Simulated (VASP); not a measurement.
Computed with PBE GGA, VASP's PBE PAW potentials (set 64) (plane waves; VASP).

VASP input:

KPOINTS:
```
Automatic mesh
0
Gamma
14 14 2
0 0 0
```

### POSCAR
```
Ag, (111) planes slid
2.8920670
  1.0000000000   0.0000000000   0.0000000000
 -0.4999998271   0.8660252339   0.0000000000
 -0.3749999568  -0.2165063949   7.3484684138
Ag
9
direct
  0.0000500000   0.0000250000   0.0001000000
  0.7222720000   0.3611360000   0.1112110000
  0.4444940000   0.7222470000   0.2223220000
  1.1667170000   0.0833580000   0.3334330000
  0.8889390000   0.4444690000   0.4445440000
  0.6111610000   0.8055810000   0.5556560000
  1.3333830000   0.1666920000   0.6667670000
  1.0556060000   0.5278030000   0.7778780000
  0.7778280000   0.8889140000   0.8889890000
```

### INCAR
```
SYSTEM = Ag, (111) planes slid
PREC = Normal
ENCUT = 400
EDIFF = 1E-5
NELM = 100
ALGO = Normal
LREAL = Auto
LASPH = .TRUE.
ISMEAR = 1
SIGMA = 0.1
GGA = PE
LMAXMIX = 4
LWAVE = .TRUE.
LCHARG = .FALSE.
NELMIN = 4
SYMPREC = 1E-4
IBRION = 2
ISIF = 2
NSW = 0
EDIFFG = -0.03
```

POTCAR, in this order: Ag (PBE.64 set). Program: vasp_std.

The run wrote:

File OSZICAR:
```
       N       E                     dE             d eps       ncg     rms          rms(c)
DAV:   1     0.619198247247E+03    0.61920E+03   -0.43639E+04 13612   0.135E+03
DAV:   2    -0.847850342762E+01   -0.62768E+03   -0.59748E+03 13779   0.340E+02
DAV:   3    -0.259741574645E+02   -0.17496E+02   -0.17250E+02 14685   0.613E+01
DAV:   4    -0.261084730890E+02   -0.13432E+00   -0.13404E+00 14305   0.504E+00
DAV:   5    -0.261095880210E+02   -0.11149E-02   -0.11148E-02 14482   0.496E-01    0.161E+01
DAV:   6    -0.239517908174E+02    0.21578E+01   -0.75752E+00 14076   0.160E+01    0.104E+01
DAV:   7    -0.239019372268E+02    0.49854E-01   -0.44905E-01 14317   0.721E+00    0.529E+00
DAV:   8    -0.245259517959E+02   -0.62401E+00   -0.55946E+00 15438   0.269E+01    0.324E+00
DAV:   9    -0.238449160044E+02    0.68104E+00   -0.32064E+00 17011   0.181E+01    0.313E-01
DAV:  10    -0.238488261807E+02   -0.39102E-02   -0.58288E-02 14154   0.140E+00    0.198E-01
DAV:  11    -0.238486904933E+02    0.13569E-03   -0.16329E-03 14179   0.276E-01    0.101E-01
DAV:  12    -0.238486754131E+02    0.15080E-04   -0.85307E-04 14645   0.216E-01    0.453E-02
DAV:  13    -0.238486549412E+02    0.20472E-04   -0.62262E-05 14397   0.632E-02    0.127E-02
DAV:  14    -0.238486534630E+02    0.14783E-05   -0.14630E-05  7483   0.240E-02
   1 F= -.23848653E+02 E0= -.23848931E+02  d E =0.834026E-03
```

OUTCAR:
```
------------------------ aborting loop because EDIFF is reached ----------------------------------------
  FORCE on cell =-STRESS in cart. coord.  units (eV):
  Direction    XX          YY          ZZ          XY          YZ          ZX
  --------------------------------------------------------------------------------------
  Total        3.8259392      3.5587596      8.9528570      0.2313837      0.5870847      1.0168651
  in kB       39.8195381     37.0387911     93.1793770      2.4081907      6.1102494     10.5833094
  external PRESSURE =      56.6792354 kB  Pullay stress =       0.0000000 kB
  volume of cell :      153.94
      direct lattice vectors                 reciprocal lattice vectors
     2.892067000  0.000000000  0.000000000     0.345773455  0.199632368  0.023526905
    -1.446033000  2.504603000  0.000000000     0.000000000  0.399264874  0.011763458
    -1.084525000 -0.626151000 21.252263000     0.000000000  0.000000000  0.047053813
 POSITION                                       TOTAL-FORCE (eV/Angst)
 -----------------------------------------------------------------------------------
      0.00000     -0.00000      0.00213         0.477175      0.275497      2.328057
      1.44603      0.83487      2.36349        -0.000046     -0.000027      0.042530
     -0.00000      1.66973      4.72485         0.001137      0.000657      0.012749
      0.00000     -0.00000      7.08621         0.001770      0.001022      0.001419
      1.44604      0.83487      9.44757         0.000000     -0.000000      0.000000
     -0.00000      1.66974     11.80895        -0.001770     -0.001022     -0.001419
     -0.00000      0.00000     14.17031        -0.001137     -0.000657     -0.012749
     -1.44603      0.83487     16.53167         0.000046      0.000027     -0.042530
      0.00000      1.66974     18.89303        -0.477175     -0.275497     -2.328057
 -----------------------------------------------------------------------------------
    total drift:                                0.000439      0.000253      0.002631
  FREE ENERGIE OF THE ION-ELECTRON SYSTEM (eV)
  ---------------------------------------------------
  free  energy   TOTEN  =       -23.8486534630 eV

  energy  without entropy=      -23.8494874893  energy(sigma->0) =      -23.84893147
```
(Selected blocks of OUTCAR.)

The cell is a supercell, built from Ag (fcc).
